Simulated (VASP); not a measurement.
Method: PBE GGA, VASP's PBE PAW potentials (set 64) (plane waves; VASP).

Input for VASP

### INCAR
```
SYSTEM=Ga8AsSb7
PREC=Accurate; ENCUT=400; LREAL=Auto
LASPH=.TRUE.
EDIFF=1E-6; NELM=100; ALGO=Normal
LMAXMIX=4
ISMEAR=0; SIGMA=0.05
GGA=PE
LWAVE=.TRUE.; LCHARG=.FALSE.
```

POSCAR:
```
Ga8AsSb7
1
    0.0000000000     6.1534907563     6.1534907563
    6.1534907563     0.0000000000     6.1534907563
    6.1534907563     6.1534907563     0.0000000000
Ga Sb As
8 7 1
Direct
  0.9998018501   0.9998018501   0.0005944495
  0.9998018501   0.9998018501   0.4998018501
  0.9863852695   0.5045382435   0.0045382435
  0.9998018501   0.5005944495   0.4998018501
  0.5045382435   0.9863852695   0.0045382435
  0.5005944495   0.9998018501   0.4998018501
  0.5045382435   0.5045382435   0.0045382435
  0.5045382435   0.5045382435   0.4863852695
  0.1248954558   0.1248954558   0.1251045442
  0.1250000000   0.1250000000   0.6250000000
  0.1248954558   0.6251045442   0.1251045442
  0.1248954558   0.6251045442   0.6248954558
  0.6251045442   0.1248954558   0.1251045442
  0.6251045442   0.1248954558   0.6248954558
  0.6251045442   0.6251045442   0.6248954558
  0.6250000000   0.6250000000   0.1250000000
```

**KPOINTS**
```
Automatic mesh
0
gamma
  4 4 4
```

POTCAR, in this order: Ga_d Sb As (PBE.64 set). Program: vasp_std.

The run wrote:

### OSZICAR
```
       N       E                     dE             d eps       ncg     rms          rms(c)
DAV:   1     0.126188759046E+04    0.12619E+04   -0.52227E+04  1438   0.181E+03
DAV:   2     0.161029282018E+03   -0.11009E+04   -0.10691E+04  1560   0.501E+02
DAV:   3    -0.403480674091E+02   -0.20138E+03   -0.19044E+03  1512   0.166E+02
DAV:   4    -0.593305091376E+02   -0.18982E+02   -0.18435E+02  1728   0.496E+01
DAV:   5    -0.600839173794E+02   -0.75341E+00   -0.74787E+00  1880   0.103E+01    0.899E+00
DAV:   6    -0.597008410175E+02    0.38308E+00   -0.10068E+00  1960   0.702E+00    0.503E+00
DAV:   7    -0.596189224821E+02    0.81919E-01   -0.55744E-01  1544   0.291E+00    0.983E-01
DAV:   8    -0.596236670905E+02   -0.47446E-02   -0.98922E-02  1596   0.212E+00    0.195E-01
DAV:   9    -0.596267247599E+02   -0.30577E-02   -0.17522E-02  1648   0.600E-01    0.112E-01
DAV:  10    -0.596276652043E+02   -0.94044E-03   -0.16269E-03  1982   0.176E-01    0.714E-02
DAV:  11    -0.596284624495E+02   -0.79725E-03   -0.12323E-03  1572   0.936E-02    0.221E-02
DAV:  12    -0.596285025086E+02   -0.40059E-04   -0.17934E-04  1682   0.727E-02    0.151E-02
DAV:  13    -0.596285103755E+02   -0.78669E-05   -0.48762E-05  1506   0.295E-02    0.511E-03
DAV:  14    -0.596285124462E+02   -0.20707E-05   -0.40031E-06  1340   0.806E-03    0.341E-03
DAV:  15    -0.596285127959E+02   -0.34969E-06   -0.14697E-06  1036   0.441E-03
   1 F= -.59628513E+02 E0= -.59627910E+02  d E =-.120517E-02
```

File OUTCAR:
```
------------------------ aborting loop because EDIFF is reached ----------------------------------------
  FORCE on cell =-STRESS in cart. coord.  units (eV):
  Direction    XX          YY          ZZ          XY          YZ          ZX
  --------------------------------------------------------------------------------------
  Total        0.0939583      0.0939583      0.0939583      0.0000000      0.0000000      0.0000000
  in kB        0.3230362      0.3230362      0.3230362      0.0000000      0.0000000      0.0000000
  external PRESSURE =       0.3230362 kB  Pullay stress =       0.0000000 kB
  volume of cell :      466.01
      direct lattice vectors                 reciprocal lattice vectors
     0.000000000  6.153490756  6.153490756    -0.081254693  0.081254693  0.081254693
     6.153490756  0.000000000  6.153490756     0.081254693 -0.081254693  0.081254693
     6.153490756  6.153490756  0.000000000     0.081254693  0.081254693 -0.081254693
 POSITION                                       TOTAL-FORCE (eV/Angst)
 -----------------------------------------------------------------------------------
      6.15593      6.15593     12.30454         0.006381      0.006381     -0.006381
      9.22780      9.22780     12.30454        -0.006381     -0.006381     -0.006381
      3.13260      6.09764      9.17438         0.001555     -0.001555     -0.001555
      6.15593      9.22780      9.23267         0.006381     -0.006381      0.006381
      6.09764      3.13260      9.17438        -0.001555      0.001555     -0.001555
      9.22780      6.15593      9.23267        -0.006381      0.006381      0.006381
      3.13260      3.13260      6.20934         0.001555      0.001555      0.001555
      6.09764      6.09764      6.20934        -0.001555     -0.001555      0.001555
      1.53837      1.53837      1.53709         0.000000      0.000000      0.018774
      4.61512      4.61512      1.53837         0.000000      0.000000      0.000000
      4.61640      1.53837      4.61512        -0.018774      0.000000      0.000000
      7.69186      4.61383      4.61512         0.000000      0.018774      0.000000
      1.53837      4.61640      4.61512         0.000000     -0.018774      0.000000
      4.61383      7.69186      4.61512         0.018774      0.000000      0.000000
      7.69186      7.69186      7.69315         0.000000      0.000000     -0.018774
      4.61512      4.61512      7.69186         0.000000      0.000000      0.000000
 -----------------------------------------------------------------------------------
    total drift:                                0.000017      0.000017      0.000019
  FREE ENERGIE OF THE ION-ELECTRON SYSTEM (eV)
  ---------------------------------------------------
  free  energy   TOTEN  =       -59.6285127959 eV

  energy  without entropy=      -59.6273076215  energy(sigma->0) =      -59.62791021
```
(Selected blocks of OUTCAR.)
